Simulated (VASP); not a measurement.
Here is the system:

```xyz
20
Lattice="3.1244 0.0000 0.0000 0.0000 4.4185 0.0000 0.0000 0.0000 30.7193" Properties=species:S:1:pos:R:3 pbc="T T T"
Nb     0.0000     0.0000     8.5304
Nb     1.5622     2.2093     9.7619
Nb     0.0000     0.0000    11.4640
Nb     1.5622     2.2093    13.0037
Nb     0.0000     0.0000    14.5673
Nb     1.5622     2.2093    16.1519
Nb     0.0000     0.0000    17.7155
Nb     1.5622     2.2093    19.2553
Nb     0.0000     0.0000    20.9574
Nb     1.5622     2.2093    22.1889
N      1.5622     0.0000     9.8813
N      0.0000     2.2093     8.3123
N      1.5622     0.0000    12.9631
N      0.0000     2.2093    11.4178
N      1.5622     0.0000    16.1165
N      0.0000     2.2093    14.6028
N      1.5622     0.0000    19.3015
N      0.0000     2.2093    17.7562
N      1.5622     0.0000    22.4070
N      0.0000     2.2093    20.8380
```

Method: PBE GGA, VASP's PBE PAW potentials (set 64) (plane waves; VASP). Run with PREC = Normal, LREAL = Auto, EDIFF = 1E-5, 450 eV cut-off, 9×6×1 Γ-centred mesh, first-order Methfessel-Paxton smearing of 0.10 eV, potentials Nb_sv N.

The cell is held fixed, and the symmetry of the start lets the atoms move only along z.

The ions are relaxed. Which structure does the run end with?

```xyz
20
Lattice="3.1244 0.0000 0.0000 0.0000 4.4185 0.0000 0.0000 0.0000 30.7193" Properties=species:S:1:pos:R:3 pbc="T T T"
Nb     0.0000     0.0000     8.4863
Nb     1.5622     2.2093     9.6273
Nb     0.0000     0.0000    11.5272
Nb     1.5622     2.2093    12.8336
Nb     0.0000     0.0000    14.7222
Nb     1.5622     2.2093    15.9970
Nb     0.0000     0.0000    17.8856
Nb     1.5622     2.2093    19.1921
Nb     0.0000     0.0000    21.0920
Nb     1.5622     2.2093    22.2330
N      1.5622     0.0000     9.8861
N      0.0000     2.2093     8.2021
N      1.5622     0.0000    13.0772
N      0.0000     2.2093    11.2812
N      1.5622     0.0000    16.2691
N      0.0000     2.2093    14.4502
N      1.5622     0.0000    19.4381
N      0.0000     2.2093    17.6421
N      1.5622     0.0000    22.5171
N      0.0000     2.2093    20.8331
```

How much energy does the relaxation gain?

The energy (σ→0) changes by -12.0 meV/atom, in 35 ionic steps. The first 25 are:

| step | E(σ→0) (eV) | max force (eV/Å) | pressure (GPa) | volume (Å³) |
|---|---|---|---|---|
| 1 | -201.7642 | 0.266 | -1.48 | 424.08 |
| 2 | -201.7834 | 0.151 | -1.74 | 424.08 |
| 3 | -201.7865 | 0.247 | -1.91 | 424.08 |
| 4 | -201.7983 | 0.134 | -1.90 | 424.08 |
| 5 | -201.8016 | 0.186 | -1.88 | 424.08 |
| 6 | -201.8093 | 0.161 | -1.92 | 424.08 |
| 7 | -201.8145 | 0.132 | -1.95 | 424.08 |
| 8 | -201.8223 | 0.156 | -2.00 | 424.08 |
| 9 | -201.8528 | 0.300 | -2.16 | 424.08 |
| 10 | -201.9162 | 0.529 | -2.39 | 424.08 |
| 11 | -201.7095 | 1.268 | -2.59 | 424.08 |
| 12 | -201.9205 | 0.533 | -2.44 | 424.08 |
| 13 | -201.9207 | 0.526 | -2.46 | 424.08 |
| 14 | -201.9223 | 0.519 | -2.47 | 424.08 |
| 15 | -201.9257 | 0.537 | -2.50 | 424.08 |
| 16 | -201.9271 | 0.579 | -2.56 | 424.08 |
| 17 | -201.9321 | 0.552 | -2.57 | 424.08 |
| 18 | -201.9458 | 0.462 | -2.59 | 424.08 |
| 19 | -201.9672 | 0.297 | -2.64 | 424.08 |
| 20 | -201.9838 | 0.263 | -2.68 | 424.08 |
| 21 | -201.9879 | 0.231 | -2.69 | 424.08 |
| 22 | -201.9959 | 0.151 | -2.70 | 424.08 |
| 23 | -201.9922 | 0.222 | -2.71 | 424.08 |
| 24 | -201.9976 | 0.106 | -2.71 | 424.08 |
| 25 | -201.9996 | 0.087 | -2.67 | 424.08 |

The cell is a thin slab with vacuum, built from NbN (rock salt, the cubic δ form, which competes with hexagonal ones): (110) face.
